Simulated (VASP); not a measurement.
# FeP (Fm-3m) in VASP: single point with PBE+U

Aim: the single point of FeP with PBE+U.

All numbers are computed with VASP 6.6.1; they aren't measurements. Logs are shortened: lines on timing, memory, paths and dates and some standing lists are left out, and cuts for length are marked.

## 1. The cell of the first run

The structure is cubic, space group Fm-3m (No. 225). The conventional cell has a = 4.974 Å, b = 4.974 Å, c = 4.974 Å, α = 90.00°, β = 90.00°, γ = 90.00°. Fe (site symmetry m-3m) has 6 P at 2.49 Å within 3.3 Å. Within 3.3 Å of P (site symmetry m-3m) lie 6 Fe at 2.49 Å.

## 2. Single point, PBE+U, collinear spin, ferromagnetic start

Contents of POSCAR:

```
FeP
1.0
    0.0000000000      2.4867632200      2.4867632200
    2.4867632200      0.0000000000      2.4867632200
    2.4867632200      2.4867632200      0.0000000000
Fe P
1 1
Direct
    0.0000000000      0.0000000000      0.0000000000
    0.5000000000      0.5000000000      0.5000000000
```

Contents of INCAR.step1:

```
SYSTEM = FeP
ALGO     = Normal         ! electronic algorithm
EDIFF    = 1E-6           ! SCF threshold, eV
ENCUT    = 520            ! plane-wave cutoff, eV
GGA      = PE             ! functional
GGA_COMPAT= .False.      
ISIF     = 2              ! what is computed and relaxed
ISMEAR   = -1             ! smearing method
ISPIN    = 2              ! spin polarisation
ISYM     = 0            
LASPH    = .True.         ! aspherical terms in the spheres
LCHARG   = .True.         ! write CHGCAR
LDAU     = .True.         ! DFT+U
LDAUJ    = 0 0          
LDAUL    = 2 -1           ! shell
LDAUPRINT= 1            
LDAUTYPE = 2            
LDAUU    = 5.79 0         ! U, eV
LMAXMIX  = 4              ! l up to which the mixer works
LORBIT   = 11             ! projections on sites
LREAL    = .False.        ! projectors in reciprocal space
LWAVE    = .False.        ! write WAVECAR
MAGMOM   = 5 0            ! initial moments
NBANDS   = 18             ! bands
NEDOS    = 2001           ! points of the DOS
NELM     = 200            ! most SCF steps
PREC     = Accurate       ! precision mode
SIGMA    = 0.1            ! smearing width, eV
```

Contents of KPOINTS.step1:

```
k-points
0
Gamma
  6 6 6
  0 0 0
```

Contents of INCAR.step2:

```
SYSTEM = FeP
ALGO     = Normal         ! electronic algorithm
EDIFF    = 1E-6           ! SCF threshold, eV
ENCUT    = 520            ! plane-wave cutoff, eV
GGA      = PE             ! functional
GGA_COMPAT= .False.      
ICHARG   = 11             ! starting density
ISIF     = 2              ! what is computed and relaxed
ISMEAR   = -5             ! smearing method
ISPIN    = 2              ! spin polarisation
ISYM     = 0            
LASPH    = .True.         ! aspherical terms in the spheres
LCHARG   = .False.        ! write CHGCAR
LDAU     = .True.         ! DFT+U
LDAUJ    = 0 0          
LDAUL    = 2 -1           ! shell
LDAUPRINT= 1            
LDAUTYPE = 2            
LDAUU    = 5.79 0         ! U, eV
LMAXMIX  = 4              ! l up to which the mixer works
LORBIT   = 11             ! projections on sites
LREAL    = .False.        ! projectors in reciprocal space
LWAVE    = .False.        ! write WAVECAR
MAGMOM   = 5 0            ! initial moments
NEDOS    = 1001           ! points of the DOS
NELM     = 200            ! most SCF steps
PREC     = Accurate       ! precision mode
SIGMA    = 0.1            ! smearing width, eV
```

Contents of KPOINTS.step2:

```
k-points
0
Gamma
  9 9 9
  0 0 0
```

Potentials or basis: VASP PAW PBE potentials, release 64 (Fe, P).

Launch:

```
$ cat potpaw_PBE.64/Fe/POTCAR potpaw_PBE.64/P/POTCAR > POTCAR
$ cp INCAR.step1 INCAR
$ cp KPOINTS.step1 KPOINTS
$ mpirun -np 1 vasp_std > vasp.out
$ cp INCAR.step2 INCAR
$ cp KPOINTS.step2 KPOINTS
$ mpirun -np 1 vasp_std > vasp.out
```

OUTCAR:

```text
SYSTEM = FeP
   EDIFF = 1E-6
   ENCUT = 520
   GGA = PE
   ICHARG = 11
   ISIF = 2
   ISMEAR = -5
   ISPIN = 2
   ISYM = 0
   LASPH = .True.
   LORBIT = 11
   LREAL = .False.
   NELM = 200
   PREC = Accurate

 ion  position               nearest neighbor table
   1  0.000  0.000  0.000-   2 2.49   2 2.49   2 2.49   2 2.49   2 2.49   2 2.49
   2  0.500  0.500  0.500-   1 2.49   1 2.49   1 2.49   1 2.49   1 2.49   1 2.49

IMPORTANT INFORMATION: All symmetrisations will be switched off!
NOSYMM: (Re-)initialisation of all symmetry stuff for point group C_1.

----------------------------------------------------------------------------------------

                                     Primitive cell

  volume of cell :      30.7562

  direct lattice vectors                    reciprocal lattice vectors
     0.000000000  2.486763220  2.486763220    -0.201064579  0.201064579  0.201064579
     2.486763220  0.000000000  2.486763220     0.201064579 -0.201064579  0.201064579
     2.486763220  2.486763220  0.000000000     0.201064579  0.201064579 -0.201064579

  length of vectors
     3.516814272  3.516814272  3.516814272     0.348254066  0.348254066  0.348254066

  position of ions in fractional coordinates (direct lattice)
     0.000000000  0.000000000  0.000000000
     0.500000000  0.500000000  0.500000000

  ion indices of the primitive-cell ions
   primitive index   ion index
                 1           1
                 2           2

----------------------------------------------------------------------------------------

 KPOINTS: k-points

Automatic generation of k-mesh.
 Grid dimensions read from file:
 generate k-points for:    9    9    9

 Generating k-lattice:

  Cartesian coordinates                     Fractional coordinates (reciprocal lattice)
    -0.022340509  0.022340509  0.022340509     0.111111111  0.000000000  0.000000000
     0.022340509 -0.022340509  0.022340509     0.000000000  0.111111111  0.000000000
     0.022340509  0.022340509 -0.022340509     0.000000000  0.000000000  0.111111111

  Length of vectors
     0.038694896  0.038694896  0.038694896

  Shift w.r.t. Gamma in fractional coordinates (k-lattice)
     0.000000000  0.000000000  0.000000000

 TETIRR: Found   2184 inequivalent tetrahedra from     4374

 Subroutine IBZKPT returns following result:
 ===========================================

 Found    365 irreducible k-points:

 Following reciprocal coordinates:
            Coordinates               Weight
  0.000000  0.000000  0.000000      1.000000
  0.111111  0.000000  0.000000      2.000000
  0.000000  0.111111  0.000000      2.000000
  0.000000  0.000000  0.111111      2.000000
  0.111111  0.111111  0.111111      2.000000
  0.222222  0.000000  0.000000      2.000000
[... 16 lines left out ...]
  0.111111  0.000000  0.222222      2.000000
  0.111111  0.111111 -0.111111      2.000000
 [... further k-points ...]
   k-points           NKPTS =    365   k-points in BZ     NKDIM =    365   number of bands    NBANDS=     13
   number of dos      NEDOS =   1001   number of ions     NIONS =      2
   total plane-waves  NPLWV =  21952
   dimension x,y,z NGX =    28 NGY =   28 NGZ =   28
   dimension x,y,z NGXF=    56 NGYF=   56 NGZF=   56
   ions per type =               1   1
   NGX,Y,Z   is equivalent  to a cutoff of  13.24, 13.24, 13.24 a.u.
   NGXF,Y,Z  is equivalent  to a cutoff of  26.47, 26.47, 26.47 a.u.
 SYSTEM =  FeP
   PREC   = accura    normal or accurate (medium, high low for compatibility)
   ISTART =      0    job   : 0-new  1-cont  2-samecut
   ICHARG =     11    charge: 1-file 2-atom 10-const
   ISPIN  =      2    spin polarized calculation?
   LNONCOLLINEAR =      F non collinear calculations
   LSORBIT =      F    spin-orbit coupling
   LASPH  =      T    aspherical Exc in radial PAW
   ENCUT  =  520.0 eV  38.22 Ry    6.18 a.u.   6.54  6.54  6.54*2*pi/ulx,y,z
   NELM   =    200;   NELMIN=  2; NELMDL=  0     # of ELM steps
   EDIFF  = 0.1E-05   stopping-criterion for ELM
   LREAL  =      F    real-space projection
   EDIFFG = 0.1E-04   stopping-criterion for IOM
   NSW    =      0    number of steps for IOM
   IBRION =     -1    ionic relax: 0-MD 1-quasi-New 2-CG
   NFREE  =      0    steps in history (QN), initial steepest desc. (CG)
   ISIF   =      2    stress and relaxation
   ISYM   =      0    0-nonsym 1-usesym 2-fastsym
   POTIM  = 0.5000    time-step for ionic-motion
   TEBEG  =    0.0;   TEEND  =   0.0 temperature during run
   PSTRESS=    0.0 pullay stress
   NELECT =      13.0000    total number of electrons
   NUPDOWN=      -1.0000    fix difference up-down
   EMIN   =  10.00;   EMAX   =-10.00  energy-range for DOS
   EFERMI =   0.00;   METHOD = LEGACY
   ISMEAR =    -5;   SIGMA  =   0.10  broadening in eV -4-tet -1-fermi 0-gaus
   EFERMI_NEDOS =   21; number of points for ismear=-14 and -15
   IALGO  =     38    algorithm
   IMIX   =      4    mixing-type and parameters
     AMIX     =   0.40;   BMIX     =  1.00
     AMIX_MAG =   1.60;   BMIX_MAG =  1.00
  volume/ion in A,a.u.               =      15.38       103.78
  Fermi-wavevector in a.u.,A,eV,Ry     =   1.228603  2.321723 20.537517  1.509465
  Thomas-Fermi vector in A             =   2.363522
   LORBIT       =     11    0 simple, 1 ext, 2 COOP (PROOUT), +10 PAW based schemes
 LDA+U is selected, type is set to LDAUTYPE =  2
   angular momentum for each species LDAUL =     2   -1
   U (eV)           for each species LDAUU =   5.8  0.0
   J (eV)           for each species LDAUJ =   0.0  0.0
   GGA     = PE    functional components
   LHFCALC =     F    Hartree Fock is set to
   AEXX    =    0.0000 exact exchange contribution
   IVDW    =     0    specifies the selected vdW correction
   LEPSILON=     F    determine dielectric tensor
   LRPA    =     F    only Hartree local field effects (RPA)
 spin polarized calculation
 Fermi weights with tetrahedron method with Bloechl corrections
  energy-cutoff  :      520.00
  volume of cell :       30.76
 maximum number of plane-waves:       869
 NGX is ok and might be reduce to    28

atom =   1  type =  1  l = 2

 onsite density matrix

spin component  1

  0.9623 -0.0000  0.0000 -0.0000 -0.0000
 -0.0000  0.9623 -0.0000  0.0000 -0.0000
  0.0000 -0.0000  0.9439 -0.0000  0.0000
 -0.0000  0.0000 -0.0000  0.9623  0.0000
 -0.0000 -0.0000  0.0000  0.0000  0.9441

spin component  2

  0.0306 -0.0000  0.0000  0.0000 -0.0000
 -0.0000  0.0307 -0.0001  0.0000 -0.0001
  0.0000 -0.0001  0.6602 -0.0001 -0.0006
  0.0000  0.0000 -0.0001  0.0306  0.0000
 -0.0000 -0.0001 -0.0006  0.0000  0.6586

 occupancies and eigenvectors

  o =  0.0306  v =  0.0000  0.0000  0.0000  0.0000  0.0000  1.0000  0.0006 -0.0000 -0.0010  0.0001      0.0000  0.0000  0.0000  0.0000  0.0000  0.0000  0.0000  0.0000  0.0000  0.0000
  o =  0.0306  v =  0.0000  0.0000  0.0000  0.0000  0.0000  0.0010 -0.0035  0.0001  1.0000 -0.0001      0.0000  0.0000  0.0000  0.0000  0.0000  0.0000  0.0000  0.0000  0.0000  0.0000
  o =  0.0307  v =  0.0000  0.0000  0.0000  0.0000  0.0000  0.0006 -1.0000 -0.0002 -0.0035 -0.0001      0.0000  0.0000  0.0000  0.0000  0.0000  0.0000  0.0000  0.0000  0.0000  0.0000
  o =  0.6584  v =  0.0000  0.0000  0.0000  0.0000  0.0000 -0.0000 -0.0001  0.3284  0.0000  0.9445      0.0000  0.0000  0.0000  0.0000  0.0000  0.0000  0.0000  0.0000  0.0000  0.0000
  o =  0.6604  v =  0.0000  0.0000  0.0000  0.0000  0.0000  0.0000 -0.0001  0.9445 -0.0001 -0.3284      0.0000  0.0000  0.0000  0.0000  0.0000  0.0000  0.0000  0.0000  0.0000  0.0000
  o =  0.9439  v = -0.0001  0.0000  0.9547  0.0000 -0.2976  0.0000  0.0000  0.0000  0.0000  0.0000      0.0000  0.0000  0.0000  0.0000  0.0000  0.0000  0.0000  0.0000  0.0000  0.0000
  o =  0.9441  v =  0.0000  0.0001  0.2976 -0.0001  0.9547  0.0000  0.0000  0.0000  0.0000  0.0000      0.0000  0.0000  0.0000  0.0000  0.0000  0.0000  0.0000  0.0000  0.0000  0.0000
  o =  0.9623  v =  0.0009 -0.0151 -0.0000  0.9999  0.0001  0.0000  0.0000  0.0000  0.0000  0.0000      0.0000  0.0000  0.0000  0.0000  0.0000  0.0000  0.0000  0.0000  0.0000  0.0000
  o =  0.9623  v = -0.0175 -0.9997  0.0001 -0.0151  0.0000  0.0000  0.0000  0.0000  0.0000  0.0000      0.0000  0.0000  0.0000  0.0000  0.0000  0.0000  0.0000  0.0000  0.0000  0.0000
  o =  0.9623  v =  0.9998 -0.0174  0.0001 -0.0011 -0.0000  0.0000  0.0000  0.0000  0.0000  0.0000      0.0000  0.0000  0.0000  0.0000  0.0000  0.0000  0.0000  0.0000  0.0000  0.0000

 number of electron      12.9999996 magnetization       3.6148335

 Free energy of the ion-electron system (eV)
  ---------------------------------------------------
  ext. energy  EPLUGINS =         0.00000000
  ---------------------------------------------------
  free energy    TOTEN  =       -10.03838662 eV

  energy without entropy =      -10.03838662  energy(sigma->0) =      -10.03838662

 E-fermi :   6.5304     XC(G=0): -11.1525

 val. band max:        6.7413392155   @ k =   0.1111   0.1111   0.0000
 cond. band min:       6.5242925210   @ k =   0.1111   0.0000  -0.1111
 fundamental gap:     -0.2170466946
 Fermi energy:         6.5304311012

 spin component 1

 k-point     1 :       0.0000    0.0000    0.0000
  band No.  band energies     occupation
      1      -6.5502      1.00000
      2       0.1338      1.00000
      3       0.1346      1.00000
      4       0.1354      1.00000
      5       0.8638      1.00000
      6       0.8684      1.00000
      7       7.2308     -0.34218
      8       7.2309      0.00000
      9       7.2311      0.00000
     10      12.5307      0.00000
     11      14.6343      0.00000
     12      14.6346      0.00000
     13      14.6348      0.00000
[... 741 lines left out ...]
 k-point    24 :       0.1111    0.1111   -0.1111
  band No.  band energies     occupation
      1      -5.6377      1.00000
      2       3.2762      1.00000
      3       4.3288      1.00000
      4       5.0292      1.00004
      5       6.5446      0.63922
      6       7.7454      0.00000
      7       8.4847      0.00000
      8       9.3862      0.00000
      9       9.5379      0.00000
     10      14.5410      0.00000
     11      14.6812      0.00000
     12      15.8908      0.00000
     13      16.4781      0.00000

 [... further k-points ...]
[... 5 lines left out ...]
  --------------------------------------------------------------------------------------
  -------------------------------------------------------------------------------------
  Total        1.3266246      1.3075387      1.3184716      0.0000971     -0.0003211     -0.0004535
  in kB       69.1075253     68.1132883     68.6828101      0.0050594     -0.0167290     -0.0236244
  external PRESSURE =      68.6345412 kB  Pullay stress =       0.0000000 kB

 VOLUME and BASIS-vectors are now :
 -----------------------------------------------------------------------------
  energy-cutoff  :      520.00
  volume of cell :       30.76
      direct lattice vectors                 reciprocal lattice vectors
     0.000000000  2.486763220  2.486763220    -0.201064579  0.201064579  0.201064579
     2.486763220  0.000000000  2.486763220     0.201064579 -0.201064579  0.201064579
     2.486763220  2.486763220  0.000000000     0.201064579  0.201064579 -0.201064579

 POSITION                                       TOTAL-FORCE (eV/Angst)
 -----------------------------------------------------------------------------------
      0.00000      0.00000      0.00000        -0.000003      0.000002      0.000000
      2.48676      2.48676      2.48676         0.000003     -0.000002     -0.000000
 -----------------------------------------------------------------------------------
    total drift:                                0.000003      0.000006      0.000011

  FREE ENERGIE OF THE ION-ELECTRON SYSTEM (eV)
  ---------------------------------------------------
  free  energy   TOTEN  =       -10.0383866208 eV

  energy  without entropy=      -10.0383866208  energy(sigma->0) =      -10.03838662

 total charge

# of ion       s       p       d       tot
------------------------------------------
    1        0.396   0.424   6.177   6.997
    2        1.063   1.421   0.000   2.484
--------------------------------------------------
tot          1.459   1.845   6.177   9.482

 magnetization (x)

# of ion       s       p       d       tot
------------------------------------------
    1        0.051   0.050   3.330   3.431
    2        0.021  -0.002   0.000   0.018
--------------------------------------------------
tot          0.071   0.048   3.330   3.450
```

Wall time 11 min (1 thread of Intel Xeon 8259CL, shared host); peak memory 0.36 GiB.

Results:

```yaml
Net_moment: 3.61 μB per cell
Site_moments: Fe +3.43; P +0.02 μB
Valence_electrons_inside_the_program's_atomic_spheres: Fe 7.00; P 2.48
```

Levels at points of the mesh, in eV from the Fermi level:
Spin up:
| k point | band 4 | band 5 | band 6 | band 7 | band 8 | band 9 | band 10 | band 11 | band 12 | band 13 |
| --- | --- | --- | --- | --- | --- | --- | --- | --- | --- | --- |
| (0.00, 0.00, 0.00) | -6.40 | -5.67 | -5.66 | 0.70 | 0.70 | 0.70 | 6.00 | 8.10 | 8.10 | 8.10 |
Spin down:
```
           k point  band 2  band 3  band 4  band 5  band 6  band 7  band 8  band 9
(0.00, 0.00, 0.00)   -1.95   -1.95    0.78    0.78    0.78    1.68    1.68    1.68
```

Eigenvalues of the final occupation matrices:
```
    site  spin  trace               eigenvalues
site 1 d     1   4.77  0.94 0.94 0.96 0.96 0.96
site 1 d     2   1.41  0.03 0.03 0.03 0.66 0.66
```

Caveat: the k points lie up to 0.36 Å⁻¹ apart; a cell with one magnetic atom can't hold antiferromagnetic order, which such compounds often take; the U is typed as a test and isn't derived for this compound. The state reached can hang on the start; a lower one may exist.
